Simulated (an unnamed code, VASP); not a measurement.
# InSe in two plane-wave programs

Wanted: the spread between two codes on one cell, functional and k mesh.

Main program and level: unnamed code; plane waves, with VASP 6.6.1 beside it; G0W0 gap at PBE.

In doubt: GW ran without a cut-off Coulomb interaction for the vacuum, so the values of those runs are not to be relied on.

## 1. The starting structure

The cell holds 4 atoms: 2 In and 2 Se. Cell: a = 4.030 Å, b = 4.030 Å, c = 20.000 Å, α = 90.0°, β = 90.0°, γ = 120.0°. Vacuum lies along c.

As a file:

```cif
data_structure
_symmetry_space_group_name_H-M 'P 1'
_symmetry_Int_Tables_number 1
_cell_length_a 4.0301
_cell_length_b 4.0301
_cell_length_c 20.0000
_cell_angle_alpha 90.000
_cell_angle_beta 90.000
_cell_angle_gamma 120.000
_cell_volume 281.32
loop_
_atom_site_label
_atom_site_type_symbol
_atom_site_fract_x
_atom_site_fract_y
_atom_site_fract_z
_atom_site_occupancy
In1 In 0.33333 0.66667 0.57053 1
In2 In 0.33333 0.66667 0.42947 1
Se3 Se 0.66667 0.33333 0.63591 1
Se4 Se 0.66667 0.33333 0.36409 1
```

## 2. The unnamed code: G0W0 gap, PBE

The unnamed code runs on its default PAW (the set named soft_2) files.

Quasiparticle shifts depend on high empty states and on the cores, so they are the hardest test of two PAW sets.

The input, input.yaml:

```yaml
crystal:
  lattice:
    - [4.030106, 0.0, 0.0]
    - [-2.015053, 3.4901741759, 0.0]
    - [0.0, 0.0, 20.0]
  atoms:
    - { symbol: In, position: [0.3333333333, 0.6666666667, 0.5705341042] }
    - { symbol: In, position: [0.3333333333, 0.6666666667, 0.4294658958] }
    - { symbol: Se, position: [0.6666666667, 0.3333333333, 0.6359127243] }
    - { symbol: Se, position: [0.6666666667, 0.3333333333, 0.3640872757] }
hamiltonian:
  xc: pbe
  pseudopotentials: { kind: paw }
kpoints:
  mp_grid: { grid: [9, 9, 1] }
scf:
  occupations: { method: fixed }
gw:
  n_empty_bands: 533
  ecut_chi: 90.0
  qp_bands: [v2, c2]
  qp_kpoints: band_edges
  screening: { model: contour_deformation }
```

On the command line:

```
$ dft run input.yaml --threads 4 --pin off --max-ram 9216MiB --backend cpu --events-out ev --progress --plain --runs-dir out
```

Numbers of over 12 decimals in the logs are rounded to 6 here.

The log of the run:

```text
Engine: dft, aarch64-unknown-linux-gnu
Pseudopotentials: kind: paw
Pseudopotential: In, paw, valence charge 13, recommended cutoff 420 eV (normal), In.paw
Pseudopotential: Se, paw, valence charge 16, recommended cutoff 420 eV (normal), Se.paw
Functional definition: PBE
  parameter kappa = 0.804
  parameter beta = 0.066725
  exchange = pbe_x(kappa = kappa, mu = beta*pi^2/3)
  correlation = pbe_c(beta = beta)
Crystal: 4 atoms, lattice volume = 281.315 Å³
Basis set: ecut = 420 eV, 5515 PW (Γ)
Bands: 35, of which v1, the nominal top of the filled ones, is band 29 counted from 1 (28 counted from 0)
Symmetry: 12 space group operations
Space group: P-6m2 (ITA 187), of the structure as read, at distance tolerance 6.6e-5 Å
k-points: 12 of 81 (time reversal used)
Non-local potential: In, projectors of the file, l = 0: 2, l = 1: 2, l = 2: 2, l = 3: 2
Non-local potential: Se, projectors of the file, l = 0: 2, l = 1: 2, l = 2: 3, l = 3: 1
PAW form: soft (Blöchl's): semilocal exchange-correlation on the pseudo side does not see the compensation charge
PAW one-centre angular grid: In, 590 points (default); XC on 64 Gauss nodes
PAW one-centre angular grid: Se, 590 points (default); XC on 64 Gauss nodes
Initial density: superposition of atomic densities (neutral atoms: chi_scale 0, normalization atom), corrected by the library's trained network
Initial wavefunctions: pseudopotential atomic-orbital guess
Functional: x = pbe(κ = 0.804, μ = 0.219515), c = pbe(β = 0.066725)
SCF iter   1: F=—  HF=-22135.931600 eV  |F-HF|=—  |Δ(HF+E_count)|=         —  Δρ=1.40e-3  dr2=1.24e-2  ethr=1.77e-3  ⟨swp⟩=5.6  Hψ=1546  notcnv=0  defer=48
preconditioner: auto → Resta (q_TF=auto, 2.097 Å⁻¹)  ε∞=2.0  [insulator: Δε(μ)=1.638 eV  Ē_g=13.785 eV  n_scr=54 (ndim 8)  ℏωp=13.6 eV  f_vac=0.575  ε∞_Penn≈2.0  vacuum switching on, ρ_ref=1.4e-2 e/Å³]
SCF iter   2: F=—  HF=-22135.930157 eV  |F-HF|=—  |Δ(HF+E_count)|=   1.44e-3  Δρ=5.77e-4  dr2=3.08e-3  ethr=2.14e-5  ⟨swp⟩=3.0  Hψ=724  notcnv=0  defer=48
SCF iter   3: F=—  HF=-22135.929800 eV  |F-HF|=—  |Δ(HF+E_count)|=   3.57e-4  Δρ=3.27e-4  dr2=3.60e-4  ethr=5.31e-6  ⟨swp⟩=2.5  Hψ=492  notcnv=0  defer=48
SCF iter   4: F=—  HF=-22135.929932 eV  |F-HF|=—  |Δ(HF+E_count)|=   1.33e-4  Δρ=9.43e-5  dr2=3.04e-5  ethr=6.20e-7  ⟨swp⟩=2.0  Hψ=523  notcnv=0  defer=48
SCF iter   5: F=—  HF=-22135.929956 eV  |F-HF|=—  |Δ(HF+E_count)|=   2.32e-5  Δρ=2.35e-5  dr2=1.73e-6  ethr=5.24e-8  ⟨swp⟩=2.0  Hψ=534  notcnv=0  defer=42
SCF iter   6: F=-22135.929958 eV  HF=-22135.929958 eV  |F-HF|=1.07e-7  |Δ(HF+E_count)|=   2.73e-6  Δρ=4.73e-6  dr2=7.83e-8  ethr=1.72e-10  ⟨swp⟩=10.9  Hψ=2006  notcnv=0
SCF 1 converged in 6 iterations: F = -22135.929958 eV  dr2 = 7.83e-8
  greatest PAW one-centre occupation: 1.000 electrons in one spin orbital (limit 2), on the Se atom at site 3 (counted from 0), in its partial waves of l = 2
NSCF: frozen V_eff on 12 k-points
G₀W₀ screening: q 1/12
G₀W₀ screening: q 2/12 (q-point 7)
G₀W₀ screening: q 3/12 (q-point 8)
G₀W₀ screening: q 4/12 (q-point 11)
G₀W₀ screening: q 5/12 (q-point 2)
G₀W₀ screening: q 6/12 (q-point 3)
G₀W₀ screening: q 7/12 (q-point 4)
G₀W₀ screening: q 8/12 (q-point 5)
G₀W₀ screening: q 9/12 (q-point 6)
G₀W₀ screening: q 10/12 (q-point 9)
G₀W₀ screening: q 11/12 (q-point 10)
G₀W₀ screening: q 12/12
G₀W₀ self-energy: k 1/10
G₀W₀ self-energy: k 2/10
G₀W₀ self-energy: k 3/10
G₀W₀ self-energy: k 4/10
G₀W₀ self-energy: k 5/10
G₀W₀ self-energy: k 6/10
G₀W₀ self-energy: k 7/10
G₀W₀ self-energy: k 8/10
G₀W₀ self-energy: k 9/10
G₀W₀ self-energy: k 10/10
NSCF: frozen V_eff on 1 k-points
SCF converged after 6 iterations
Free energy (F): -22135.929958 eV
Harris-Foulkes:  -22135.929958 eV  (|F-HF|=1.07e-7)
Internal energy: -22135.929958 eV  (E = F + TS)
E sigma→0 (E₀):  -22135.929958 eV
Fermi energy:    -0.822178 eV
--- Per-component energies (eV) ---
  E_band       = -1332.745763
  E_kinetic    = 721.271092
  E_local      = -34495.195845  (includes V_loc(G=0)·N_el)
  E_nonlocal   = -457.015378
  E_hartree    = 16730.552755
  E_xc         = -637.930732
  E_vxc        = -393.400783  (∫ρ·V_xc dr)
  E_paw        = -12132.869849  (= ΣΔE_a)
  E_vpaw       = -169.514199  (= ΣTr[D̂ρ^β])
  E_aug_tail   = -0.001151  (compensation charges beyond the density's cutoff)
  E_ewald      = 8135.259150
  E_smearing   = -0.000000  (= −TS)
  E_closure    = -0.000000  (closes the sum)
  Σ components = -22135.929958   (vs F -22135.929958, Δ=0.00e0)
--- Band table (eV; the first three rows and the last of 12) ---
  k-point 0: bands = [... 25 lower, -1.2236, -1.1550, -1.1550, -0.8895, 0.8129, 2.0451, 4.3066, 4.3066, ... 2 higher]
  k-point 1: bands = [... 25 lower, -1.7682, -1.3697, -1.2849, -0.8297, 1.3642, 2.6359, 3.6816, 4.4131, ... 2 higher]
  k-point 2: bands = [... 25 lower, -2.4351, -1.7014, -1.5830, -0.8528, 1.8920, 2.3414, 3.9429, 4.1655, ... 2 higher]
  k-point 11: bands = [... 25 lower, -3.4983, -2.4981, -2.0593, -1.8507, 1.7640, 2.2185, 3.2135, 4.1943, ... 2 higher]
--- G₀W₀: contour deformation, 7 samples at zero and on the imaginary axis and 1 off it, 81 q-points, 533 empty bands' worth ---
  eigenvalues of the whole cell's RPA ε∞ on this k-mesh (on a slab, of 1 + 4πα/V) = 1.5488, 3.7399, 3.7399; static W/v taken at q = 0 is 0.726669
  gw.qp_kpoints: band_edges: 10 of 12 stored k-points solved, in 1 pass; an edge of the gap read off the rows below is read off those points alone
    valence top: of the k-points left out ik 7 came nearest to being solved in a further pass, in band 29 (counted from 1, as in the quasiparticle table): it holds the edge there only if its correction is more favourable than any solved in that band by at least 0.548 eV; those differ by 0.059 eV
    conduction bottom: of the k-points left out ik 8 came nearest to being solved in a further pass, in band 30 (counted from 1, as in the quasiparticle table): it holds the edge there only if its correction is more favourable than any solved in that band by at least 0.756 eV; those differ by 0.345 eV
    ik  band        ε_KS         Σx   Σc(E_QP)       V_xc       Z   E_QP_lin       E_QP  E_QP is
     0    28     -1.1550   -17.8203     1.5929   -15.5818  0.7374    -1.8106    -1.8004  root
     0    29     -0.8895   -15.3076     1.3279   -13.2416  0.7410    -1.6412    -1.6276  root
     0    30      0.8129    -9.9620    -2.8663   -13.2356  0.7744     1.2226     1.2202  root
     0    31      2.0451    -8.1534    -3.4855   -12.0684  0.7817     2.4783     2.4746  root
     1    28     -1.2849   -17.7248     1.6425   -15.4235  0.7358    -1.9546    -1.9436  root
     1    29     -0.8297   -15.4460     1.3073   -13.4019  0.7426    -1.5796    -1.5664  root
     1    30      1.3642   -10.5655    -2.9877   -14.0090  0.7662     1.8234     1.8199  root
     1    31      2.6359    -8.4932    -3.6169   -12.5724  0.7706     3.1026     3.0981  root
     2    28     -1.5830   -17.5343     1.7560   -15.0932  0.7320    -2.2810    -2.2680  root
     2    29     -0.8528   -15.6631     1.2863   -13.6458  0.7433    -1.5965    -1.5836  root
     2    30      1.8920   -10.6009    -3.3390   -14.4675  0.7591     2.4254     2.4197  root
     2    31      2.3414    -6.9315    -3.5192   -10.7943  0.7758     2.6876     2.6851  root
     3    28     -1.8816   -17.3681     1.8659   -14.7959  0.7280    -2.6028    -2.5878  root
     3    29     -1.1421   -15.5584     1.2956   -13.5230  0.7427    -1.8957    -1.8819  root
     3    30      1.7211    -7.1275    -3.2465   -10.6621  0.7774     2.0108     2.0093  root
     3    31      1.7923   -10.2173    -3.3947   -14.1323  0.7636     2.3179     2.3126  root
     4    28     -2.0590   -17.2774     1.9301   -14.6303  0.7255    -2.7922    -2.7759  root
     4    29     -1.6170   -15.0225     1.3710   -12.8828  0.7401    -2.4022    -2.3857  root
     4    30      1.5173    -9.9053    -3.3223   -13.7205  0.7688     2.0145     2.0101  root
     4    31      1.5423    -7.7057    -3.1066   -11.0865  0.7738     1.8178     1.8165  root
     5    28     -1.5887   -17.4472     1.7373   -15.0258  0.7321    -2.2857    -2.2727  root
     5    29     -0.8222   -15.5982     1.2873   -13.5792  0.7433    -1.5666    -1.5538  root
     5    30      1.8838   -10.8197    -3.2781   -14.6240  0.7577     2.4157     2.4101  root
     5    31      2.9984    -7.4091    -3.6808   -11.4749  0.7636     3.3878     3.3836  root
[...]
10    28     -2.1269   -16.7531     2.1843   -13.8331  0.7063    -2.8852    -2.8626  root
    10    29     -1.6475   -15.1631     1.3589   -13.0338  0.7423    -2.4341    -2.4180  root
    10    30      1.9229    -7.3746    -3.1714   -10.8015  0.7705     2.1796     2.1783  root
    10    31      2.1223   -10.3276    -3.5474   -14.4328  0.7599     2.6869     2.6802  root
    11    28     -2.0593   -16.8080     2.1709   -13.9024  0.7075    -2.8163    -2.7939  root
    11    29     -1.8507   -14.8104     1.2902   -12.7301  0.7470    -2.6575    -2.6408  root
    11    30      1.7640    -6.8839    -3.1405   -10.2518  0.7748     1.9924     1.9914  root
    11    31      2.2185   -10.3628    -3.6107   -14.5454  0.7593     2.7977     2.7904  root
```

Elapsed: 25 min, on 4 threads of Arm Neoverse V1, shared host; peak memory 4.9 GiB.

The column dr2 measures how far the density is from self-consistency, as an energy; F and HF (Harris–Foulkes) agree once it is small.

(Continued in part 2 of 2.)

[Lines on the potential files, build, host, timing and source positions are cut from VASP's logs without a mark.]

[Logs are printed without paths, hosts, clocks, repeated set-up lines and the standing remarks that a program may print on its own settings, such as how far it seeks lower states.]

[Hosts, paths, dates, database ids (printed as entryN), source tags and the programs' standing remarks are cut or masked in the printed files.]
